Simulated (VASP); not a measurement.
# RbSnHBr2 (P4/mmm) in VASP: a series of runs

The runs below take RbSnHBr2 through single point, relaxation of cell and atoms, with PBEsol.

All numbers are computed with VASP 6.6.1; they aren't measurements. Logs are shortened: lines on timing, memory, paths and dates and some standing lists are left out, and cuts for length are marked.

## 1. The cell of the first run

Symmetry: P4/mmm, No. 123, tetragonal system. Conventional cell: a = 5.894 Å, b = 5.894 Å, c = 4.070 Å, α = 90.00°, β = 90.00°, γ = 90.00°. Within 4.7 Å of Rb (site symmetry 4/mmm) lie 8 Br at 3.58 Å and 2 Rb at 4.07 Å and 4 H at 4.17 Å and 8 Sn at 4.64 Å. Within 2.7 Å of Sn (site symmetry 4/mmm) lie 2 H at 2.04 Å. Br (site symmetry mmm) has 2 Sn at 2.95 Å and 4 Rb at 3.58 Å and 4 H at 3.58 Å within 3.9 Å. H (site symmetry 4/mmm) has 2 Sn at 2.04 Å within 2.7 Å.

## 2. Single point, PBEsol

Contents of INCAR:

```
SYSTEM = RbSnHBr2
PREC = Accurate
ENCUT = 520
EDIFF = 1E-6
ISMEAR = 0
SIGMA = 0.1
LREAL = .FALSE.
LASPH = .TRUE.
NELM = 60
ALGO = Normal
ISIF = 2
LWAVE = .FALSE.
LCHARG = .FALSE.
GGA = PS
NBANDS = 27
```

Contents of KPOINTS:

```
Automatic mesh
0
G
  6 6 6
  0 0 0
```

Contents of POSCAR:

```
RbSnHBr2
1.0
    5.8937882860      0.0000000000      0.0000000000
    0.0000000000      5.8937882860      0.0000000000
    0.0000000000      0.0000000000      4.0700389019
Rb Sn Br H
1 1 2 1
Direct
    0.0000000000      0.0000000000      0.0000000000
    0.5000000000      0.5000000000      0.5000000000
    0.5000000000      0.0000000000      0.5000000000
    0.0000000000      0.5000000000      0.5000000000
    0.5000000000      0.5000000000      0.0000000000
```

Potentials or basis: VASP PAW PBE potentials, release 64 (Rb_sv, Sn_d, Br, H).

On the command line:

```
cat potpaw_PBE.64/Rb_sv/POTCAR potpaw_PBE.64/Sn_d/POTCAR potpaw_PBE.64/Br/POTCAR potpaw_PBE.64/H/POTCAR > POTCAR
mpirun -np 1 vasp_std > vasp.out
```

OUTCAR:

```text
SYSTEM = RbSnHBr2
   PREC = Accurate
   ENCUT = 520
   EDIFF = 1E-6
   ISMEAR = 0
   LREAL = .FALSE.
   LASPH = .TRUE.
   NELM = 60
   ISIF = 2
   GGA = PS

 ion  position               nearest neighbor table
   1  0.000  0.000  0.000-   3 3.58   4 3.58   3 3.58   4 3.58   4 3.58   4 3.58   3 3.58   3 3.58
                             2 4.64   2 4.64   2 4.64   2 4.64   2 4.64   2 4.64   2 4.64   2 4.64
   2  0.500  0.500  0.500-   5 2.04   5 2.04   3 2.95   4 2.95   3 2.95   4 2.95   1 4.64   1 4.64
                             1 4.64   1 4.64   1 4.64   1 4.64   1 4.64   1 4.64
   3  0.500  0.000  0.500-   2 2.95   2 2.95   1 3.58   1 3.58   1 3.58   1 3.58
   4  0.000  0.500  0.500-   2 2.95   2 2.95   1 3.58   1 3.58   1 3.58   1 3.58
   5  0.500  0.500  0.000-   2 2.04   2 2.04

  LATTYP: Found a simple tetragonal cell.
 ALAT       =     5.8937882860
 C/A-ratio  =     0.6905641507

  Lattice vectors:

 A1 = (   5.8937882860,   0.0000000000,   0.0000000000)
 A2 = (   0.0000000000,   5.8937882860,   0.0000000000)
 A3 = (   0.0000000000,   0.0000000000,   4.0700389019)

Analysis of symmetry for initial positions (statically):
=====================================================================
 Subroutine PRICEL returns:
 Original cell was already a primitive cell.

 Routine SETGRP: Setting up the symmetry group for a
 simple tetragonal supercell.

 Subroutine GETGRP returns: Found 16 space group operations
 (whereof 16 operations were pure point group operations)
 out of a pool of 16 trial point group operations.

The static configuration has the point symmetry D_4h.

Analysis of symmetry for dynamics (positions and initial velocities):
=====================================================================
 Subroutine PRICEL returns:
 Original cell was already a primitive cell.

 Routine SETGRP: Setting up the symmetry group for a
 simple tetragonal supercell.

 Subroutine GETGRP returns: Found 16 space group operations
 (whereof 16 operations were pure point group operations)
 out of a pool of 16 trial point group operations.

The dynamic configuration has the point symmetry D_4h.

 Subroutine INISYM returns: Found 16 space group operations
 (whereof 16 operations are pure point group operations),
 and found     1 'primitive' translations

----------------------------------------------------------------------------------------

                                     Primitive cell

  volume of cell :     141.3799

  direct lattice vectors                    reciprocal lattice vectors
     5.893788286  0.000000000  0.000000000     0.169670160  0.000000000  0.000000000
     0.000000000  5.893788286  0.000000000     0.000000000  0.169670160  0.000000000
     0.000000000  0.000000000  4.070038902     0.000000000  0.000000000  0.245697897

  length of vectors
     5.893788286  5.893788286  4.070038902     0.169670160  0.169670160  0.245697897

  position of ions in fractional coordinates (direct lattice)
     0.000000000  0.000000000  0.000000000
     0.500000000  0.500000000  0.500000000
     0.500000000  0.000000000  0.500000000
     0.000000000  0.500000000  0.500000000
     0.500000000  0.500000000  0.000000000

  ion indices of the primitive-cell ions
   primitive index   ion index
                 1           1
                 2           2
                 3           3
                 4           4
                 5           5

----------------------------------------------------------------------------------------

 KPOINTS: Automatic mesh

Automatic generation of k-mesh.
 Grid dimensions read from file:
 generate k-points for:    6    6    6

 Generating k-lattice:

  Cartesian coordinates                     Fractional coordinates (reciprocal lattice)
     0.028278360  0.000000000  0.000000000     0.166666667  0.000000000  0.000000000
     0.000000000  0.028278360  0.000000000     0.000000000  0.166666667  0.000000000
     0.000000000  0.000000000  0.040949650     0.000000000  0.000000000  0.166666667

  Length of vectors
     0.028278360  0.028278360  0.040949650

  Shift w.r.t. Gamma in fractional coordinates (k-lattice)
     0.000000000  0.000000000  0.000000000

 Subroutine IBZKPT returns following result:
 ===========================================

 Found     40 irreducible k-points:

 Following reciprocal coordinates:
            Coordinates               Weight
  0.000000  0.000000  0.000000      1.000000
  0.166667  0.000000  0.000000      4.000000
  0.333333  0.000000  0.000000      4.000000
  0.500000  0.000000  0.000000      2.000000
  0.166667  0.166667  0.000000      4.000000
  0.333333  0.166667  0.000000      8.000000
[... 16 lines left out ...]
  0.333333  0.000000  0.333333      8.000000
  0.500000  0.000000  0.333333      4.000000
 [... further k-points ...]
   k-points           NKPTS =     40   k-points in BZ     NKDIM =     40   number of bands    NBANDS=     27
   number of dos      NEDOS =    301   number of ions     NIONS =      5
   total plane-waves  NPLWV =  69120
   dimension x,y,z NGX =    48 NGY =   48 NGZ =   30
   dimension x,y,z NGXF=    96 NGYF=   96 NGZF=   60
   ions per type =               1   1   2   1
   NGX,Y,Z   is equivalent  to a cutoff of  13.54, 13.54, 12.25 a.u.
   NGXF,Y,Z  is equivalent  to a cutoff of  27.08, 27.08, 24.51 a.u.
 SYSTEM =  RbSnHBr2
   PREC   = accura    normal or accurate (medium, high low for compatibility)
   ISTART =      0    job   : 0-new  1-cont  2-samecut
   ICHARG =      2    charge: 1-file 2-atom 10-const
   ISPIN  =      1    spin polarized calculation?
   LNONCOLLINEAR =      F non collinear calculations
   LSORBIT =      F    spin-orbit coupling
   LASPH  =      T    aspherical Exc in radial PAW
   ENCUT  =  520.0 eV  38.22 Ry    6.18 a.u.  10.96 10.96  7.57*2*pi/ulx,y,z
   NELM   =     60;   NELMIN=  2; NELMDL= -5     # of ELM steps
   EDIFF  = 0.1E-05   stopping-criterion for ELM
   LREAL  =      F    real-space projection
[... 7 lines left out ...]
   TEBEG  =    0.0;   TEEND  =   0.0 temperature during run
   PSTRESS=    0.0 pullay stress
   NELECT =      38.0000    total number of electrons
   NUPDOWN=      -1.0000    fix difference up-down
   EMIN   =  10.00;   EMAX   =-10.00  energy-range for DOS
   EFERMI =   0.00;   METHOD = LEGACY
   ISMEAR =     0;   SIGMA  =   0.10  broadening in eV -4-tet -1-fermi 0-gaus
   EFERMI_NEDOS =   21; number of points for ismear=-14 and -15
   IALGO  =     38    algorithm
   IMIX   =      4    mixing-type and parameters
     AMIX     =   0.40;   BMIX     =  1.00
     AMIX_MAG =   1.60;   BMIX_MAG =  1.00
  volume/ion in A,a.u.               =      28.28       190.82
  Fermi-wavevector in a.u.,A,eV,Ry     =   1.056510  1.996514 15.186996  1.116213
  Thomas-Fermi vector in A             =   2.191748
   LORBIT       =      0    0 simple, 1 ext, 2 COOP (PROOUT), +10 PAW based schemes
   GGA     = PS    functional components
   LHFCALC =     F    Hartree Fock is set to
   AEXX    =    0.0000 exact exchange contribution
   IVDW    =     0    specifies the selected vdW correction
   LEPSILON=     F    determine dielectric tensor
   LRPA    =     F    only Hartree local field effects (RPA)
 non-spin polarized calculation
 Gauss-broadening in eV      SIGMA  =   0.10
  energy-cutoff  :      520.00
  volume of cell :      141.38
 maximum number of plane-waves:      3835
 NGX is ok and might be reduce to    48
   NGX = 21   NGY = 21   NGZ = 15

 number of electron      37.9999993 magnetization

 Free energy of the ion-electron system (eV)
  ---------------------------------------------------
  ext. energy  EPLUGINS =         0.00000000
  ---------------------------------------------------
  free energy    TOTEN  =       -16.09811466 eV

  energy without entropy =      -16.09113751  energy(sigma->0) =      -16.09462609

 E-fermi :   3.4279     XC(G=0):  -8.4075

 val. band max:        3.3586382146   @ k =   0.5000   0.0000   0.0000
 cond. band min:       3.4491875936   @ k =   0.5000   0.1667   0.1667
 fundamental gap:      0.0905493790
 Fermi energy:         3.4278806886

 k-point     1 :       0.0000    0.0000    0.0000
  band No.  band energies     occupation
      1     -24.7867      2.00000
      2     -18.8537      2.00000
      3     -18.8251      2.00000
      4     -18.7477      2.00000
      5     -18.7087      2.00000
      6     -18.7087      2.00000
[... 19 lines left out ...]
     26       7.3502      0.00000
     27       8.7517      0.00000

 k-point     2 :       0.1667    0.0000    0.0000
  band No.  band energies     occupation
      1     -24.7866      2.00000
      2     -18.8524      2.00000
      3     -18.8252      2.00000
      4     -18.7473      2.00000
      5     -18.7087      2.00000
      6     -18.7087      2.00000
[... 19 lines left out ...]
     26       7.4559      0.00000
     27       8.8059      0.00000

 k-point     3 :       0.3333    0.0000    0.0000
  band No.  band energies     occupation
      1     -24.7864      2.00000
      2     -18.8498      2.00000
      3     -18.8253      2.00000
      4     -18.7463      2.00000
      5     -18.7088      2.00000
      6     -18.7087      2.00000
[... 19 lines left out ...]
     26       7.7465      0.00000
     27       8.9305      0.00000

 k-point     4 :       0.5000    0.0000    0.0000
  band No.  band energies     occupation
      1     -24.7863      2.00000
      2     -18.8485      2.00000
      3     -18.8254      2.00000
      4     -18.7459      2.00000
      5     -18.7089      2.00000
      6     -18.7087      2.00000
[... 19 lines left out ...]
     26       8.6066      0.00000
     27       8.9812      0.00000
[... 516 lines left out ...]
      4     -18.7139      2.00000
      5     -18.7138      2.00000
      6     -18.7087      2.00000
[... 19 lines left out ...]
     26       8.5479      0.00000
     27       8.9523      0.00000

 k-point    23 :       0.3333    0.0000    0.3333
  band No.  band energies     occupation
      1     -24.7689      2.00000
      2     -18.8492      2.00000
      3     -18.8249      2.00000
      4     -18.7140      2.00000
      5     -18.7138      2.00000
      6     -18.7077      2.00000
[... 19 lines left out ...]
     26       8.3494      0.00000
     27       8.7727      0.00000

 k-point    24 :       0.5000    0.0000    0.3333
  band No.  band energies     occupation
      1     -24.7689      2.00000
      2     -18.8480      2.00000
      3     -18.8250      2.00000
      4     -18.7141      2.00000
      5     -18.7138      2.00000
      6     -18.7072      2.00000
[... 19 lines left out ...]
     26       8.5663      0.00000
     27       8.9622      0.00000

 [... further k-points ...]

------------------------ aborting loop because EDIFF is reached ----------------------------------------

  FORCE on cell =-STRESS in cart. coord.  units (eV):
  Direction    XX          YY          ZZ          XY          YZ          ZX
  --------------------------------------------------------------------------------------
  -------------------------------------------------------------------------------------
  Total        0.0008001      0.0008001     -0.0140800      0.0000000      0.0000000     -0.0000000
  in kB        0.0090671      0.0090671     -0.1595607      0.0000000      0.0000000     -0.0000000
  external PRESSURE =      -0.0471422 kB  Pullay stress =       0.0000000 kB

 VOLUME and BASIS-vectors are now :
 -----------------------------------------------------------------------------
  energy-cutoff  :      520.00
  volume of cell :      141.38
      direct lattice vectors                 reciprocal lattice vectors
     5.893788286  0.000000000  0.000000000     0.169670160  0.000000000  0.000000000
     0.000000000  5.893788286  0.000000000     0.000000000  0.169670160  0.000000000
     0.000000000  0.000000000  4.070038902     0.000000000  0.000000000  0.245697897

 POSITION                                       TOTAL-FORCE (eV/Angst)
 -----------------------------------------------------------------------------------
      0.00000      0.00000      0.00000         0.000000      0.000000      0.000000
      2.94689      2.94689      2.03502         0.000000      0.000000      0.000000
      2.94689      0.00000      2.03502         0.000000      0.000000      0.000000
      0.00000      2.94689      2.03502         0.000000      0.000000      0.000000
      2.94689      2.94689      0.00000         0.000000      0.000000      0.000000
 -----------------------------------------------------------------------------------
    total drift:                                0.000000     -0.000000     -0.000000

  FREE ENERGIE OF THE ION-ELECTRON SYSTEM (eV)
  ---------------------------------------------------
  free  energy   TOTEN  =       -16.0981146604 eV

  energy  without entropy=      -16.0911375138  energy(sigma->0) =      -16.09462609
```

Wall time 57 s (1 thread of Intel Xeon 6975P-C (Granite Rapids), shared host); peak memory 0.36 GiB.

Results:

```yaml
Free_energy: -16.0981 eV
Pressure: 0.0 GPa
Band_gap_on_the_k_mesh: zero (bands 19 and 20 overlap by 0.67 eV)
```

Caveat: the PAW data sets were made with another functional, which shifts forces and pressure a little; spin-orbit coupling is left out, which moves the levels of the heavy elements.

## 3. Relaxation of cell and atoms, PBEsol

This run uses another cell than the first one, of 28.85 Å³/atom.

Contents of INCAR:

```
ALGO = Normal
EDIFF = 1E-6
EDIFFG = -0.005
ENCUT = 600
GGA = PS
IBRION = 2
ISIF = 3
ISMEAR = 0
LASPH = T
LCHARG = F
LREAL = F
LWAVE = F
NELM = 60
NSW = 100
PREC = Accurate
SIGMA = 0.1
```

Contents of KPOINTS:

```
k-points
0
Gamma
  6 6 6
```

POSCAR, as its differences from that of step 2:

```diff
@@ -2,5 +2,5 @@
 1.0
-    5.8937882860      0.0000000000      0.0000000000
-    0.0000000000      5.8937882860      0.0000000000
-    0.0000000000      0.0000000000      4.0700389019
+    5.2444666700      0.0000000000      0.0000000000
+    0.0000000000      5.2444666700      0.0000000000
+    0.0000000000      0.0000000000      5.2444666700
 Rb Sn Br H
```

Potentials or basis: VASP PAW PBE potentials, release 64 (Rb_sv, Sn_d, Br, H).

On the command line:

```
cat potpaw_PBE.64/Rb_sv/POTCAR potpaw_PBE.64/Sn_d/POTCAR potpaw_PBE.64/Br/POTCAR potpaw_PBE.64/H/POTCAR > POTCAR
mpirun -np 1 vasp_std > vasp.out
```

Run time: 8.8 min. Hardware: 1 thread of Intel Xeon 6975P-C (Granite Rapids), shared host; peak memory 0.41 GiB.

It converged, with:

```
Free energy                           : -16.0965 eV
Relaxed volume                        : 28.30 Å³/atom
Relaxed cell                          : a = 5.896 Å, b = 5.896 Å, c = 4.071 Å, α = 90.00°, β = 90.00°, γ = 90.00°
Space group after relaxing (to 0.1 Å) : P4/mmm (No. 123)
Energy gained by relaxing             : 290.5 meV/atom
Ionic steps                           : 12
Pressure after relaxing               : 0.0 GPa
Band gap on the k mesh                : zero (bands 19 and 20 overlap by 0.67 eV)
```

The path:
```tsv
step	energy change (eV)	largest force (eV/Å)	pressure (GPa)	volume (Å³)
1	0.0000	0.0000	5.07	144.25
2	-0.9320	0.0000	-0.75	163.39
3	-1.0000	0.0000	-2.25	172.82
4	-1.0009	0.0000	-2.01	171.06
5	-1.2011	0.0000	-1.68	162.72
6	-1.3827	0.0000	-1.07	152.14
7	-1.2503	0.0000	2.51	130.78
8	-1.4314	0.0000	-0.62	146.97
9	-1.4525	0.0000	-0.05	141.78
10	-1.4525	0.0000	0.04	141.19
11	-1.4525	0.0000	0.00	141.43
12	-1.4526	0.0000	-0.01	141.51
```

Final structure:
```
Rb Sn Br H
1.0
     5.89593    0.00000    0.00000
     0.00000    5.89593    0.00000
     0.00000    0.00000    4.07082
Rb Sn Br H
1 1 2 1
Direct
  0.00000 0.00000 0.00000
  0.50000 0.50000 0.50000
  0.50000 0.00000 0.50000
  0.00000 0.50000 0.50000
  0.50000 0.50000 0.00000
```

Levels at points of the mesh, in eV from the Fermi level:
| k point | band 17 | band 18 | band 19 | band 20 | band 21 | band 22 |
| --- | --- | --- | --- | --- | --- | --- |
| (0.00, 0.00, 0.00) | -3.75 | -3.40 | 0.12 | 1.23 | 1.76 | 2.65 |
| (0.50, 0.00, 0.00) | -3.65 | -3.50 | -0.07 | 0.74 | 1.36 | 2.46 |
| (0.00, 0.00, 0.50) | -4.16 | -4.16 | -4.13 | 3.02 | 3.02 | 4.02 |
| (0.50, 0.50, 0.00) | -3.57 | -3.52 | -0.52 | -0.52 | 0.95 | 1.39 |
| (0.00, 0.50, 0.50) | -4.30 | -4.18 | -2.77 | 0.76 | 2.65 | 3.24 |
| (0.50, 0.50, 0.50) | -4.10 | -3.67 | -1.74 | 0.24 | 0.24 | 2.79 |

Caveat: a cell axis changed by over 15 % at a fixed basis, so the end point is rough; the PAW data sets were made with another functional, which shifts forces and pressure a little; spin-orbit coupling is left out, which moves the levels of the heavy elements.
